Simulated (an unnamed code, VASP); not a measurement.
# ZnBr2 in two plane-wave programs, part 2 of 2

Wanted: the spread between two codes on one cell, functional and k mesh. The cell is generated by rule, not measured, and may not be a known phase. Of the first pair: The cell is taken from a series of runs on this material, whose earlier steps may have relaxed, scaled, displaced or heated it; both programs get it as it stands.

VASP 6.6.1 and the unnamed code.

So far: The structure; VASP: relaxation of cell and atoms, PBEsol, pair 1; the unnamed code: relaxation of cell and atoms, PBEsol, pair 1; Comparison.

### 5. The unnamed code: relaxation of cell and atoms, PBEsol, pair 2

Level of this step: the unnamed code beside VASP: Kohn-Sham DFT, plane waves, PBEsol (unnamed code).

The relaxed volume is the usual yardstick between codes: in a stiff, nearly cubic crystal its relative difference is about their pressure difference at one cell divided by the bulk modulus. Its start cell is another than that of the pair before, and may be another structure of the material.

The two relaxations start from unlike cells of this crystal, so only their ends are compared.

Contents of input.yaml:

```yaml
crystal:
  lattice:
    - [6.291, 0.0, 0.0]
    - [0.0, 6.291, 0.0]
    - [0.0, 0.0, 4.0577]
  atoms:
    - { symbol: Zn, position: [0.0, 0.0, 0.0] }
    - { symbol: Zn, position: [0.5, 0.5, 0.5] }
    - { symbol: Br, position: [0.305, 0.305, 0.0] }
    - { symbol: Br, position: [0.695, 0.695, 0.0] }
    - { symbol: Br, position: [0.805, 0.195, 0.5] }
    - { symbol: Br, position: [0.195, 0.805, 0.5] }
kpoints:
  mp_grid: { grid: [4, 4, 6] }
hamiltonian:
  xc: pbesol
scf:
  occupations: { method: gaussian, width: 0.02 }
output:
  forces: true
  stress: true
  eigenvalues: true
  write_density: true
  write_potential: true
  elf: true
  volumetric_format: npy
relax:
  adjacent_minimum: "off"
  f_tol: 0.005
  max_steps: 80
  cell: { stress_tol: 0.05 }
```

Run with:

```
dft run input.yaml --threads 8 --pin off --max-ram 14336MiB --backend cpu --events-out ev --progress --plain --runs-dir out
```

Numbers of over 12 decimals in the logs are rounded to 6 here.

What it wrote:

```text
[...]
Crystal: 6 atoms, lattice volume = 160.590 Å³
Basis set: ecut = 420 eV, 3129 PW (Γ), exchange–correlation on 90×90×60 points (8 copies of the dense FFT grid, shifted against one another)
Bands: 32, of which v1, the nominal top of the filled ones, is band 26 counted from 1 (25 counted from 0)
Symmetry: 16 space group operations
[...]
k-points: 24 of 96
[...]
cell:  # Å, volume = 150.8367 Å³
    - [6.376622, 0, 0.0]
    - [0, 6.376622, 0.0]
    - [0.0, 0.0, 3.709588]
  atoms:
    - { symbol: Zn, position: [0, 0, 0.0] }
    - { symbol: Zn, position: [0.5, 0.5, 0.500000] }
    - { symbol: Br, position: [0.310401, 0.310401, 0.0] }
    - { symbol: Br, position: [0.689599, 0.689599, 0.0] }
    - { symbol: Br, position: [0.810401, 0.189599, 0.500000] }
    - { symbol: Br, position: [0.189599, 0.810401, 0.500000] }
[key lines of the parts left out:]
SCF converged after 7 iterations
Free energy (F): -17512.160898 eV
Fermi energy:    4.714738 eV
P = ⅓ Tr σ = 0.0233 GPa (0.233 kbar)
```

Elapsed: 8.4 s, on 8 threads of Intel Xeon 6975P-C (Granite Rapids), shared host.

### 6. VASP: relaxation of cell and atoms, PBEsol, pair 2

Its own start cell and the same functional, mesh and smearing now go to VASP, with its own data sets.

Contents of INCAR:

```
SYSTEM = ZnBr2
PREC = Accurate
ENCUT = 500
EDIFF = 1E-07
NELM = 120
ISMEAR = 0
SIGMA = 0.02
LREAL = .FALSE.
ALGO = Normal
GGA = PS
NBANDS = 32
LORBIT = 11
LWAVE = .FALSE.
LCHARG = .FALSE.
ISIF = 3
IBRION = 2
NSW = 80
EDIFFG = -0.005
LASPH = .TRUE.
GGA_COMPAT = .FALSE.
NELMIN = 4
EFERMI = MIDGAP
KPAR = 2
```

Contents of POSCAR:

```
ZnBr2
1.0
    6.3749232142      0.0000000000      0.0000000000
    0.0000000000      6.3749232142      0.0000000000
    0.0000000000      0.0000000000      3.7174054960
Zn Br
2 4
Direct
    0.0000000000      0.0000000000      0.0000000000
    0.5000000000      0.5000000000      0.5000000000
    0.3101171636      0.3101171636      0.0000000000
    0.6898828364      0.6898828364      0.0000000000
    0.8101171636      0.1898828364      0.5000000000
    0.1898828364      0.8101171636      0.5000000000
```

Contents of KPOINTS:

```
Automatic mesh
0
Gamma
4 4 6
0 0 0
```

The projector-augmented-wave data sets are Zn and Br (PBE family, release 64).

Run with:

```
mpirun -np 2 vasp_std
```

What it wrote:

```text
[banner, memory and clock lines left out]
running    2 mpi-ranks, on    1 nodes
[...]
[... a notice as in an earlier step ...]

 LDA part: xc-table for (Slater+PW92), standard interpolation
 POSCAR, INCAR and KPOINTS ok, starting setup
[...]
entering main loop
       N       E                     dE             d eps       ncg     rms          rms(c)
DAV:   1     0.431734192274E+03    0.43173E+03   -0.23115E+04  1536   0.166E+03
DAV:   2     0.382104503635E+02   -0.39352E+03   -0.38131E+03  1736   0.377E+02
DAV:   3    -0.144140285629E+02   -0.52624E+02   -0.52004E+02  1776   0.135E+02
DAV:   4    -0.158711820452E+02   -0.14572E+01   -0.14542E+01  1832   0.247E+01
[...]
DAV:  13    -0.150134345549E+02    0.51246E-04   -0.19801E-04  2240   0.271E-01    0.955E-03
DAV:  14    -0.150134361962E+02   -0.16413E-05   -0.16558E-05  1792   0.231E-02    0.412E-03
DAV:  15    -0.150134361182E+02    0.78006E-07   -0.74954E-07  1848   0.129E-02
   1 F= -.15013436E+02 E0= -.15013436E+02  d E =-.150134E+02
[...]
N       E                     dE             d eps       ncg     rms          rms(c)
DAV:   1    -0.150136521591E+02   -0.21596E-03   -0.39524E-03  1984   0.764E-01    0.104E-01
DAV:   2    -0.150134660270E+02    0.18613E-03   -0.67725E-04  1976   0.453E-01    0.417E-02
DAV:   3    -0.150134363240E+02    0.29703E-04   -0.62127E-05  1736   0.437E-02    0.192E-02
DAV:   4    -0.150134313983E+02    0.49257E-05   -0.51412E-06  1824   0.144E-02    0.753E-03
DAV:   5    -0.150134310264E+02    0.37194E-06   -0.67662E-07  1960   0.999E-03    0.269E-03
DAV:   6    -0.150134310982E+02   -0.71830E-07   -0.59597E-07  1544   0.540E-03
   2 F= -.15013431E+02 E0= -.15013431E+02  d E =0.501995E-05
 trial-energy change:    0.000005  1 .order   -0.000005   -0.000027    0.000016
 step:   0.3131(harm=  0.6209)  dis= 0.00001  next Energy=   -15.013440 (dE=-0.384E-05)
 reached required accuracy - stopping structural energy minimisation
```

From OUTCAR (step 6):

```text
  Total        0.0290126      0.0290126      0.0193179     -0.0000000      0.0000000      0.0000000
  in kB        0.3079040      0.3079040      0.2050164     -0.0000000      0.0000000      0.0000000
  external PRESSURE =       0.2736082 kB  Pullay stress =       0.0000000 kB

 POSITION                                       TOTAL-FORCE (eV/Angst)
 -----------------------------------------------------------------------------------
      0.00000      0.00000      3.71588        -0.000000      0.000000      0.000000
      3.18699      3.18699      1.85794        -0.000000      0.000000      0.000000
      1.97666      1.97666      0.00000        -0.002244     -0.002244      0.000000
      4.39732      4.39732      3.71588         0.002244      0.002244     -0.000000
      5.16364      1.21033      1.85794        -0.002244      0.002244     -0.000000
      1.21033      5.16364      1.85794         0.002244     -0.002244      0.000000
 -----------------------------------------------------------------------------------
    total drift:                               -0.000000     -0.000000     -0.000000

  FREE ENERGIE OF THE ION-ELECTRON SYSTEM (eV)
  ---------------------------------------------------
  free  energy   TOTEN  =       -15.0134310982 eV

  energy  without entropy=      -15.0134310982  energy(sigma->0) =      -15.01343110

[... 2 parts as in an earlier step ...]

[... 2 further parts left out ...]
[key lines of the parts left out:]
E-fermi :   1.4035
```

### 7. Differences

Compared:

| quantity | unnamed code | VASP | difference |
| --- | --- | --- | --- |
| volume (Å³) | 150.84 | 150.97 | -0.09 % |
| edge a after relaxation, in the typed setting (Å) | 6.377 | 6.374 | +0.04 % |
| edge c after relaxation, in the typed setting (Å) | 3.710 | 3.716 | -0.17 % |

### 8. VASP: relaxation of cell and atoms, PBEsol, pair 3

The relaxed volume is the usual yardstick between codes: in a stiff, nearly cubic crystal its relative difference is about their pressure difference at one cell divided by the bulk modulus. Its start cell is another than that of the pair before, and may be another structure of the material.

Changes to INCAR since step 6:

```diff
@@ -6,3 +6,3 @@
 ISMEAR = 0
-SIGMA = 0.02
+SIGMA = 0.01
 LREAL = .FALSE.
```

Contents of POSCAR:

```
ZnBr2
1.0
    6.4750606791     -0.1864174502      0.0000000000
   -0.1864174502      6.4750606791      0.0000000000
    0.0000000000      0.0000000000      3.6978962494
Zn Br
2 4
Direct
    0.9965655513      0.0034344487      0.0000000000
    0.4600348980      0.5399652588      0.4999998652
    0.3232729804      0.3007118281      0.0000000000
    0.6992881719      0.6767270196      0.0000000000
    0.8251597735      0.1748402265      0.4999998652
    0.1924401344      0.8075600224      0.4999998652
```

KPOINTS is that of step 6.

Run with:

```
mpirun -np 2 vasp_std
```

What it wrote:

```text
[... set-up lines as in an earlier step ...]
 entering main loop
       N       E                     dE             d eps       ncg     rms          rms(c)
DAV:   1     0.422111085197E+03    0.42211E+03   -0.23003E+04  1792   0.164E+03
DAV:   2     0.345663442731E+02   -0.38754E+03   -0.37440E+03  2032   0.368E+02
DAV:   3    -0.146431620789E+02   -0.49210E+02   -0.48877E+02  2120   0.131E+02
DAV:   4    -0.158932210224E+02   -0.12501E+01   -0.12475E+01  2152   0.232E+01
[...]
DAV:  14    -0.150388105787E+02   -0.25320E-06   -0.91743E-06  2648   0.427E-02    0.279E-03
DAV:  15    -0.150388106893E+02   -0.11055E-06   -0.27189E-06  2272   0.240E-02    0.189E-03
DAV:  16    -0.150388107750E+02   -0.85736E-07   -0.35156E-07  2120   0.476E-03
   1 F= -.15038811E+02 E0= -.15038811E+02  d E =-.150388E+02
[...]
N       E                     dE             d eps       ncg     rms          rms(c)
DAV:   1    -0.150388828108E+02   -0.72122E-04   -0.20717E-03  1944   0.314E-01    0.503E-02
DAV:   2    -0.150388462216E+02    0.36589E-04   -0.15480E-04  2304   0.174E-01    0.272E-02
DAV:   3    -0.150388289279E+02    0.17294E-04   -0.19039E-05  2240   0.426E-02    0.102E-02
DAV:   4    -0.150388268692E+02    0.20587E-05   -0.86446E-06  2176   0.212E-02    0.427E-03
DAV:   5    -0.150388268495E+02    0.19703E-07   -0.17018E-06  2040   0.121E-02    0.271E-03
DAV:   6    -0.150388268182E+02    0.31323E-07   -0.19042E-07  1224   0.112E-02
   2 F= -.15038827E+02 E0= -.15038827E+02  d E =-.160432E-04
 trial-energy change:   -0.000016  1 .order   -0.000016   -0.000021   -0.000011
 step:   2.1210(harm=  2.1210)  dis= 0.00017  next Energy=   -15.038833 (dE=-0.219E-04)
 reached required accuracy - stopping structural energy minimisation
```

Hardware: 2 MPI ranks of Intel Xeon Platinum 8259CL at 2.50GHz (Skylake/Cascade Lake), shared host.

OUTCAR, selected parts (step 8):

```text
  Total        0.0050590      0.0050590     -0.0056475     -0.0177688      0.0000000      0.0000000
  in kB        0.0523138      0.0523138     -0.0583998     -0.1837430      0.0000000      0.0000000
  external PRESSURE =       0.0154093 kB  Pullay stress =       0.0000000 kB

 POSITION                                       TOTAL-FORCE (eV/Angst)
 -----------------------------------------------------------------------------------
      6.45279     -0.16518      0.00000        -0.001732      0.001732      0.000000
      2.87752      3.41010      1.84890        -0.001502      0.001502      0.000000
      2.03684      1.88646      0.00000        -0.000886     -0.001583      0.000000
      4.40115      4.25077      0.00000         0.001583      0.000886      0.000000
      5.31058      0.97703      1.84890         0.001412     -0.001412      0.000000
      1.09433      5.19328      1.84890         0.001125     -0.001125      0.000000
 -----------------------------------------------------------------------------------
    total drift:                               -0.000961     -0.000086      0.000628

  FREE ENERGIE OF THE ION-ELECTRON SYSTEM (eV)
  ---------------------------------------------------
  free  energy   TOTEN  =       -15.0388268182 eV

  energy  without entropy=      -15.0388268182  energy(sigma->0) =      -15.03882682

[... 1 part as in an earlier step ...]

[... 3 further parts left out ...]
[key lines of the parts left out:]
E-fermi :   1.2673
```

The run keeps the 4 symmetry operations of its start, so it cannot find a distortion of lower symmetry.

### 9. The unnamed code: relaxation of cell and atoms, PBEsol, pair 3

Its own start cell and the same functional and mesh now go to the unnamed code, which takes its cutoff from its data sets.

The two relaxations start from unlike cells of this crystal, so only their ends are compared.

Contents of input.yaml:

```yaml
crystal:
  lattice:
    - [6.3778174714, 0.0, 0.0]
    - [0.0, 6.3778174714, 0.0]
    - [0.0, 0.0, 3.7095408363]
  atoms:
    - { symbol: Zn, position: [-0.0022959195, 0.0022959195, 0.0] }
    - { symbol: Zn, position: [0.4844782404, 0.5155217596, 0.5] }
    - { symbol: Br, position: [0.3147032868, 0.3060042801, 0.0] }
    - { symbol: Br, position: [0.6939957199, 0.6852967132, 0.0] }
    - { symbol: Br, position: [0.8132937767, 0.1867062233, 0.5] }
    - { symbol: Br, position: [0.1925862097, 0.8074137903, 0.5] }
kpoints:
  mp_grid: { grid: [4, 4, 6] }
hamiltonian:
  xc: pbesol
scf:
  occupations: { method: fixed }
output:
  forces: true
  stress: true
  eigenvalues: true
relax:
  adjacent_minimum: "off"
  f_tol: 0.002
  max_steps: 120
  cell: { stress_tol: 0.03 }
```

Run with:

```
dft run input.yaml --threads 8 --pin off --max-ram 14336MiB --backend cpu --events-out ev --progress --plain --runs-dir out
```

What it wrote:

```text
[...]
Crystal: 6 atoms, lattice volume = 150.891 Å³
Basis set: ecut = 420 eV, 2969 PW (Γ), exchange–correlation on 90×90×50 points (8 copies of the dense FFT grid, shifted against one another)
Bands: 32, of which v1, the nominal top of the filled ones, is band 26 counted from 1 (25 counted from 0)
Symmetry: 4 space group operations
[...]
k-points: 28 of 96 (time reversal used)
[...]
cell:  # Å, volume = 154.7537 Å³
    - [6.476303, -0.196023, 0.0]
    - [-0.196023, 6.476303, 0.0]
    - [0.0, 0.0, 3.693046]
  atoms:
    - { symbol: Zn, position: [-0.00332838, 0.00332838, 0.0] }
    - { symbol: Zn, position: [0.459363, 0.540637, 0.500000] }
    - { symbol: Br, position: [0.323293, 0.300846, 0.0] }
    - { symbol: Br, position: [0.699154, 0.676707, 0.0] }
    - { symbol: Br, position: [0.825775, 0.174225, 0.500000] }
    - { symbol: Br, position: [0.192506, 0.807494, 0.500000] }
[key lines of the parts left out:]
SCF converged after 9 iterations
Free energy (F): -17512.187250 eV
Fermi energy:    3.515012 eV
P = ⅓ Tr σ = -0.0013 GPa (-0.013 kbar)
```

It took 18 s on 8 threads of Intel Xeon 6975P-C (Granite Rapids), shared host.

### 10. Side by side

Both answers:

| quantity | unnamed code | VASP | difference |
| --- | --- | --- | --- |
| volume (Å³) | 154.75 | 154.94 | -0.12 % |
| edge a after relaxation, in the typed setting (Å) | 6.479 | 6.479 | +0.01 % |
| edge c after relaxation, in the typed setting (Å) | 3.693 | 3.698 | -0.13 % |

### 11. Outcome

```json
{"difference in volume (relaxation of cell and atoms, PBEsol, pair 1)": "-0.26 %", "difference in edge c after relaxation, in the typed setting (relaxation of cell and atoms, PBEsol, pair 2)": "-0.17 %", "difference in edge c after relaxation, in the typed setting (relaxation of cell and atoms, PBEsol, pair 3)": "-0.13 %"}
```

What this shows: The difference in volume is -0.26 % (relaxation of cell and atoms, PBEsol, pair 1), within the 1.2 % picked in this series as the mark of a large difference, as far as the stopping tolerances let one tell. Such differences can come from data sets, numerical settings and the points named under the comparisons, not from the functional's error against experiment.

[Lines on the potential files, build, host, timing and source positions are cut from VASP's logs without a mark.]

[Logs are printed without paths, hosts, clocks, repeated set-up lines and the standing remarks that a program may print on its own settings, such as how far it seeks lower states.]

[Hosts, paths, dates, database ids (printed as entryN), source tags and the programs' standing remarks are cut or masked in the printed files.]

[VASP runs that did not converge can be left out without a line of their own.]
